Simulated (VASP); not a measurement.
Consider the following.

```
CELL_PARAMETERS angstrom
      0.00000     2.84352     2.84352
      2.84352     0.00000     2.84352
      2.84352     2.84352     0.00000
ATOMIC_POSITIONS crystal
  Ti 0.00000 0.00000 0.00000
  As 0.25000 0.25000 0.25000
```

Computed with PBEsol GGA, VASP's PBE PAW potentials (set 64) (plane waves; VASP). Numerical set-up: 400 eV cut-off, 12×12×12 Γ-centred mesh, tetrahedra with Blöchl corrections, potentials Ti_sv As.

Task: Tabulate the total density of states (states/eV per cell) against energy (eV; zero at the valence-band maximum or, without a gap, the Fermi level).

Result: 
| E (eV) | DOS (states/eV) |
|---|---|
| -9.89 | 0.00 |
| -9.34 | 0.00 |
| -8.79 | 0.00 |
| -8.25 | 0.00 |
| -7.70 | 0.00 |
| -7.15 | 0.00 |
| -6.60 | 0.00 |
| -5.95 | 0.00 |
| -5.40 | 0.00 |
| -4.85 | 0.00 |
| -4.30 | 0.09 |
| -3.75 | 3.64 |
| -3.21 | 0.30 |
| -2.66 | 2.07 |
| -2.11 | 4.85 |
| -1.56 | 0.00 |
| -1.01 | 0.00 |
| -0.47 | 1.53 |
| 0.19 | 2.70 |
| 0.74 | 3.32 |
| 1.29 | 0.81 |
| 1.84 | 1.74 |
| 2.38 | 1.16 |
| 2.93 | 0.77 |
| 3.48 | 0.22 |
Within 2 eV below the Fermi level the largest weight inside VASP's projection spheres is Ti d, then As p.

The structure was generated: TiAs was put into the zinc blende type (F-43m), which need not be its known phase. It was relaxed first, which changed the volume by -31 %. The electron count is odd and the run is not spin-polarised, which forces a metal.
